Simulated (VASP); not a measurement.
Runs of VASP 6.6.1 on SiMoN3. It takes space group Pm-3m (No. 221, cubic). The conventional cell has a = 3.875 Å, b = 3.875 Å, c = 3.875 Å, α = 90.00°, β = 90.00°, γ = 90.00°. Around Si (site symmetry m-3m) lie 12 N at 2.74 Å. Mo (site symmetry m-3m) has 6 N at 1.94 Å as nearest neighbours. N (site symmetry 4/mmm) has 2 Mo at 1.94 Å as nearest neighbours. The cell was built by a generator and needn't be a form met in nature.

| task | level | potentials or basis | spin | cell | k mesh | cutoff (eV) | smearing | other keys | pressure (GPa) |
| --- | --- | --- | --- | --- | --- | --- | --- | --- | --- |
| single point | rSCAN | VASP PAW PBE potentials, release 64 (Si, Mo_sv, N_h) | off | as given | 7 × 7 × 7 | 900 | tetrahedron | - | 11.7 |
| band structure | r2SCAN+rVV10 | VASP PAW PBE potentials, release 64 (Si, Mo_sv, N) | non-collinear, ferromagnetic start, SOC | as given | 5 × 5 × 5 | 520 | tetrahedron, uncorrected 0.1 eV | ISMEAR = -4; SIGMA = 0.1 | (a) |
| single point | PBE | VASP PAW PBE potentials, release 64 (Si, Mo_sv, N) | off | as given | 7 × 7 × 7 | 520 | fermi-dirac 0.05 eV | - | 13.9 |
| relaxation of cell and atoms | PBE | VASP PAW PBE potentials, release 64 (Si, Mo_sv, N) | off | relaxed | 7 × 7 × 7 | 600 | gaussian 0.05 eV | - | 0.0 |
| relaxation of the atoms | RPBE | VASP PAW PBE potentials, release 64 (Si, Mo_sv, N) | off | atoms relaxed | 7 × 7 × 7 | 520 | gaussian 0.05 eV | - | 17.0 |

Task: Fill in the values left out.

Result: (a) 11.2.

Caveats: the PAW data sets were made with another functional, which shifts forces and pressure a little (some runs); the cutoff is under 1.25 times the usual one of these potentials, so pressure, stress and relaxed cells hold a basis-set (Pulay) error (some runs); the relaxation stopped at its first step, so nothing moved (some runs).

Cost: 5 timed runs behind this (inputs of 5 atoms) took 16 s to 21 min of wall time each (median 40 s), on one MPI rank of Intel Xeon Platinum 8488C (Sapphire Rapids). Among them: RPBE relaxation, 16 s; PBE single point, 18 s; PBE cell relaxation, 40 s; rSCAN single point, 2.4 min. Launch command of the longest: `mpirun -np 1 vasp_ncl > vasp.out`. The times give a sense of scale, and aren't a controlled comparison. The hosts were shared, so the times are rough.
